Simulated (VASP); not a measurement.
A convergence study with VASP on CdO (rock salt): one setting is varied, all else stays as given below, so the limit is that of these other settings. ε∞ is the independent-particle value from interband transitions only. PBE wrongly makes CdO, a semiconductor, a semimetal with overlapping bands, so this is a test of the band count and no prediction of the real ε∞; the k-mesh was not varied.

```yaml
crystal:
  lattice:
    - [0.00000, 2.35000, 2.35000]
    - [2.35000, 0.00000, 2.35000]
    - [2.35000, 2.35000, 0.00000]
  atoms:
    - { symbol: Cd, position: [0.00000, 0.00000, 0.00000] }
    - { symbol: O, position: [0.50000, 0.50000, 0.50000] }
```

All values below come from PBE GGA, VASP's PBE PAW potentials (set 64) (plane waves; VASP). The tightest run used: 700 eV cut-off, 8×8×8 Γ-centred mesh, Gaussian smearing of 0.050 eV, potentials Cd O.

### Question
The settings run are NBANDS = 10; NBANDS = 11; NBANDS = 13; NBANDS = 17; NBANDS = 25; NBANDS = 41; NBANDS = 73; NBANDS = 137. From which on does the mean ε∞ stay within 0.1  of the tightest run?

### Answer
From NBANDS = 41 on: it is off by 0.02 there and by no more than 0.1 in any finer run, while NBANDS = 25 is off by 0.12.
```csv
setting,mean ε∞,bands,difference judged ()
NBANDS = 10,4.87,10,1.61
NBANDS = 11,5.41,11,1.07
NBANDS = 13,6.03,13,0.45
NBANDS = 17,6.21,17,0.27
NBANDS = 25,6.36,25,0.12
NBANDS = 41,6.46,41,0.02
NBANDS = 73,6.49,73,0.01
NBANDS = 137,6.48,137,0.00
```

VASP warned of too few bands at NBANDS = 10.

The compound is CdO in the rock salt structure. The cell was not relaxed at this level. The warning at NBANDS = 10 says that the highest band is partly occupied, as the overlap of the bands in PBE leads one to expect.
